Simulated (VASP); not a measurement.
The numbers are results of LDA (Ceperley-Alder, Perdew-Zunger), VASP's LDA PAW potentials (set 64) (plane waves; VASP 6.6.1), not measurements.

VASP ran on this input.

POSCAR:
```
BeCl2
1.0
 -2.6859690000   5.0327610000   2.6407330000
  2.6859690000  -5.0327610000   2.6407330000
  2.6859690000   5.0327610000  -2.6407330000
Be Cl
2 4
Cart
  0.0000000000   0.0000000000   1.3203665000
  0.0000000000  -0.0000000000   3.9610995000
  1.5843993937   6.1405723513   0.0000000000
  1.1015696063  -1.1078113513   2.6407330000
  1.5843993937   3.9249496487   2.6407330000
  1.1015696063   1.1078113513  -0.0000000000
```

INCAR:
```
! general
SYSTEM=BeCl2
PREC  =Accurate
ENCUT =300   ! plane-wave cut-off (eV)
LREAL =.FALSE.   ! projection in real space or not
LASPH =.TRUE.   ! aspherical one-centre terms

! electronic loop
EDIFF =1E-6
NELM  =100
ALGO  =Normal   ! blocked Davidson

! smearing
ISMEAR=0
SIGMA =0.01   ! width (eV)

! ions
ISIF  =2   ! forces and stress, cell fixed

! output
LWAVE =.FALSE.
LCHARG=.FALSE.
```

File KPOINTS:
```
kpoints
0
Gamma
 1 1 1
0 0 0
```

POTCAR, in this order: Be Cl (LDA.64 set). Program: vasp_std.

The resulting files:

OUTCAR:
```
 ion  position               nearest neighbor table
   1  0.250  0.250  0.000-   3 2.05   5 2.05   6 2.05   4 2.05
   2  0.750  0.750  0.000-   4 2.05   5 2.05   6 2.05   3 2.05
   3  0.610  0.295  0.905-   1 2.05   2 2.05
   4  0.390  0.705  0.095-   2 2.05   1 2.05
   5  0.890  0.795  0.685-   1 2.05   2 2.05
   6  0.110  0.205  0.315-   1 2.05   2 2.05
  LATTYP: Found a body centered orthorhombic cell.
 ALAT       =     5.2814660000
 B/A-ratio  =     1.0171300923
 C/A-ratio  =     1.9058197099
 Subroutine PRICEL returns:
 Original cell was already a primitive cell.
 Subroutine GETGRP returns: Found  8 space group operations
The static configuration has the point symmetry C_2h.
 The point group associated with its full space group is D_2h.
The dynamic configuration has the point symmetry C_2h.
 Subroutine INISYM returns: Found  8 space group operations
 Subroutine IBZKPT returns following result:
 Found      1 irreducible k-points:

 Following reciprocal coordinates:
            Coordinates               Weight
  0.000000  0.000000  0.000000      1.000000
   k-points           NKPTS =      1   k-points in BZ     NKDIM =      1   number of bands    NBANDS=     20
...
```

OSZICAR:
```
       N       E                     dE             d eps       ncg     rms          rms(c)
DAV:   1     0.162301250697E+03    0.16230E+03   -0.10019E+04    40   0.845E+02
DAV:   2    -0.122354676025E+02   -0.17454E+03   -0.15992E+03    56   0.196E+02
DAV:   3    -0.259338253985E+02   -0.13698E+02   -0.13657E+02    48   0.670E+01
DAV:   4    -0.261612474502E+02   -0.22742E+00   -0.22730E+00    56   0.102E+01
DAV:   5    -0.261635793579E+02   -0.23319E-02   -0.23317E-02    48   0.105E+00    0.965E+00
DAV:   6    -0.257200726556E+02    0.44351E+00   -0.86577E-01    48   0.494E+00    0.483E+00
DAV:   7    -0.256458892087E+02    0.74183E-01   -0.49876E-01    48   0.366E+00    0.189E+00
DAV:   8    -0.256454131988E+02    0.47601E-03   -0.24982E-02    44   0.110E+00    0.878E-01
DAV:   9    -0.256451459464E+02    0.26725E-03   -0.24804E-03    48   0.323E-01    0.234E-01
DAV:  10    -0.256450917277E+02    0.54219E-04   -0.95661E-04    40   0.178E-01    0.309E-02
DAV:  11    -0.256451073040E+02   -0.15576E-04   -0.49952E-05    56   0.405E-02    0.233E-02
DAV:  12    -0.256451192675E+02   -0.11963E-04   -0.13758E-05    48   0.214E-02    0.159E-02
DAV:  13    -0.256451182077E+02    0.10597E-05   -0.33634E-06    48   0.971E-03    0.382E-03
DAV:  14    -0.256451180495E+02    0.15823E-06   -0.61214E-07    32   0.421E-03
   1 F= -.25645118E+02 E0= -.25645118E+02  d E =-.484148E-12
```

OUTCAR:
```
------------------------ aborting loop because EDIFF is reached ----------------------------------------
  FORCE on cell =-STRESS in cart. coord.  units (eV):
  Direction    XX          YY          ZZ          XY          YZ          ZX
  --------------------------------------------------------------------------------------
  Total       -0.6659527     -5.5836839     -2.0822455     -0.0000000      0.0000000      0.0000000
  in kB       -7.4724357    -62.6526752    -23.3641902     -0.0000000      0.0000000      0.0000000
  external PRESSURE =     -31.1631004 kB  Pullay stress =       0.0000000 kB
  volume of cell :      142.79
      direct lattice vectors                 reciprocal lattice vectors
    -2.685969000  5.032761000  2.640733000     0.000000000  0.099349045  0.189341368
     2.685969000 -5.032761000  2.640733000     0.186152558  0.000000000  0.189341368
     2.685969000  5.032761000 -2.640733000     0.186152558  0.099349045  0.000000000
 POSITION                                       TOTAL-FORCE (eV/Angst)
 -----------------------------------------------------------------------------------
      0.00000      0.00000      1.32037        -0.000000      0.000000     -0.000000
      0.00000      0.00000      3.96110        -0.000000      0.000000     -0.000000
      1.58440      6.14057     -0.00000         0.285787     -0.839854      0.000000
      1.10157     -1.10781      2.64073        -0.285787      0.839854     -0.000000
      1.58440      3.92495      2.64073         0.285787      0.839854     -0.000000
      1.10157      1.10781      0.00000        -0.285787     -0.839854      0.000000
 -----------------------------------------------------------------------------------
    total drift:                               -0.000000      0.000000     -0.000000
  FREE ENERGIE OF THE ION-ELECTRON SYSTEM (eV)
  ---------------------------------------------------
  free  energy   TOTEN  =       -25.6451180495 eV

  energy  without entropy=      -25.6451180495  energy(sigma->0) =      -25.64511805
```
(Selected blocks of OUTCAR.)

### OUTCAR
```
 val. band max:       -1.5284490387   @ k =   0.0000   0.0000   0.0000

 cond. band min:       4.7589136146   @ k =   0.0000   0.0000   0.0000


 Fermi energy:        -1.4802976542

 k-point     1 :       0.0000    0.0000    0.0000
  band No.  band energies     occupation
      1     -15.2795      2.00000
      2     -14.4426      2.00000
      3     -14.1949      2.00000
      4     -14.1771      2.00000
      5      -4.9330      2.00000
      6      -4.7307      2.00000
      7      -4.5565      2.00000
      8      -3.6257      2.00000
      9      -3.3385      2.00000
     10      -3.0283      2.00000
     11      -2.9282      2.00000
     12      -2.7415      2.00000
     13      -1.8802      2.00000
     14      -1.5485      2.00000
     15      -1.5334      2.00000
     16      -1.5284      2.00000
     17       4.7589      0.00000
     18       5.1453      0.00000
     19       6.5998      0.00000
     20       7.0072      0.00000
```

At this cut-off the stress carries a Pulay error, which pulls relaxed volumes low.

The structure comes from a computed database's BeCl2 entry (Ibam), a phase known from measurement. The cell was not relaxed at this level. The k-mesh is coarse (spacing up to 1.67 per Å, 2π included), so the numbers may not be converged in it. The run is one of a series of settings (KPOINTS 1×1×1 Γ-centred mesh against the base run), some of them coarse on purpose.
